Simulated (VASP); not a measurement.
```
CELL_PARAMETERS angstrom
      4.83030     0.00000     0.00000
      0.00000     4.83030     0.00000
      0.00000     0.00000     3.28278
ATOMIC_POSITIONS crystal
  Mn 0.00000 0.00000 0.00000
  Mn 0.50000 0.50000 0.50000
  F  0.30246 0.30246 0.00000
  F  0.80246 0.19754 0.50000
  F  0.19754 0.80246 0.50000
  F  0.69754 0.69754 0.00000
```
Starting moments (μB, in the order of the record's atoms Mn Mn F F F F): 4.5 -4.5 0.0 0.0 0.0 0.0.

Method: PBE GGA, VASP's PBE PAW potentials (set 64) (plane waves; VASP 6.6.1). Run with 620 eV cut-off, 5×5×7 Γ-centred mesh, Gaussian smearing of 0.050 eV, potentials Mn_pv F.

Energy and stress use the plane-wave basis of the starting cell.

Question: The ions, cell shape and volume at an external pressure of 10.0 GPa are relaxed. What does this cell relax into?

Answer: 
```
CELL_PARAMETERS angstrom
      4.75069     0.00000     0.00000
      0.00000     4.75069     0.00000
      0.00000     0.00000     3.25595
ATOMIC_POSITIONS crystal
  Mn 0.00000 0.00000 0.00000
  Mn 0.50000 0.50000 0.50000
  F  0.30224 0.30224 0.00000
  F  0.80224 0.19776 0.50000
  F  0.19776 0.80224 0.50000
  F  0.69776 0.69776 0.00000
```
Space group P4_2/mnm (136), at a tolerance of 0.03 Å. The cell ends with 0.00 μB, on the sites 4.51 -4.51 -0.03 0.03 0.03 -0.03 μB.

Question: How do energy and volume change from the first to the last step?

Answer: The energy (σ→0) changes by +24.0 meV/atom and the volume by -4.1 %, in 10 ionic steps.

The compound is MnF2 in the rutile structure. This run relaxes it under an external pressure of 10 GPa. Symmetry was kept, so distortions that lower it aren't found.
